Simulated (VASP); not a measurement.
All values below come from LDA (Ceperley-Alder, Perdew-Zunger), VASP's LDA PAW potentials (set 64) (plane waves; VASP).

The input files of a VASP run:

POSCAR:
```
CoO
5.5402060
  0.2936522577   0.1695402662   0.9407574375
 -0.2936522577   0.1695402662   0.9407574375
  0.0000000000  -0.3390803519   0.9407574375
Co O
2 2
Cart
  0.0000000000   0.0000001804   2.8208329537
 -0.0000000000   0.0000000902   1.4097165533
  0.0000000000   0.0000000678   1.0597547866
 -0.0000000000   0.0000001580   2.4709840779
```

**INCAR**
```
SYSTEM  =  CoO
PREC  =  Accurate; ENCUT  =  400; LREAL  =  .FALSE.
LASPH  =  .TRUE.
EDIFF  =  1E-6; NELM  =  100; ALGO  =  Normal
LMAXMIX  =  4
ISMEAR  =  -1; SIGMA  =  0.05
ISPIN  =  2
ISIF  =  2
LWAVE  =  .FALSE.; LCHARG  =  .FALSE.; LORBIT  =  11
```

File KPOINTS:
```
K-points
0
gamma
 8 8 8
```

POTCAR, in this order: Co O (LDA.64 set). Program: vasp_std. The INCAR's line for the spin-polarised start is left out here.

At this cut-off the stress carries a Pulay error, which pulls relaxed volumes low. The run has a ferromagnetic start, with the two Co moments parallel. Other spin orders were not tried in this run.

Task: Predict the energy per atom (σ→0), cell moment, pressure, largest force, band gap (on the k-mesh).

Result: 
- energy per atom (σ→0): -7.424 eV/atom
- cell moment: 5.43 μB
- band gap (on the k-mesh): none (metal, semimetal or under 0.01 eV)
- pressure: -24.66 GPa
- largest force: 0.00274 Ha/bohr

### OSZICAR
```
...
DAV:  11    -0.297275188622E+02   -0.27509E-02   -0.92293E-02  7334   0.336E+00    0.977E-01
DAV:  12    -0.297209621194E+02    0.65567E-02   -0.18417E-02  9232   0.175E+00    0.344E-01
DAV:  13    -0.297206724002E+02    0.28972E-03   -0.31292E-03  8580   0.692E-01    0.117E-01
DAV:  14    -0.297206674202E+02    0.49799E-05   -0.22003E-04  8496   0.207E-01    0.558E-02
DAV:  15    -0.297206632191E+02    0.42012E-05   -0.52388E-05  7926   0.841E-02    0.257E-02
DAV:  16    -0.297206635181E+02   -0.29907E-06   -0.20107E-05  7710   0.521E-02    0.994E-03
DAV:  17    -0.297206634060E+02    0.11213E-06   -0.22904E-06  3934   0.223E-02
   1 F= -.29720663E+02 E0= -.29695373E+02  d E =-.505800E-01  mag=     5.4263
```

The structure comes from a computed database's CoO entry. Each Co has four O neighbours, as in zinc blende, so this isn't CoO's usual rocksalt phase, where Co has six. The cell was not relaxed at this level.
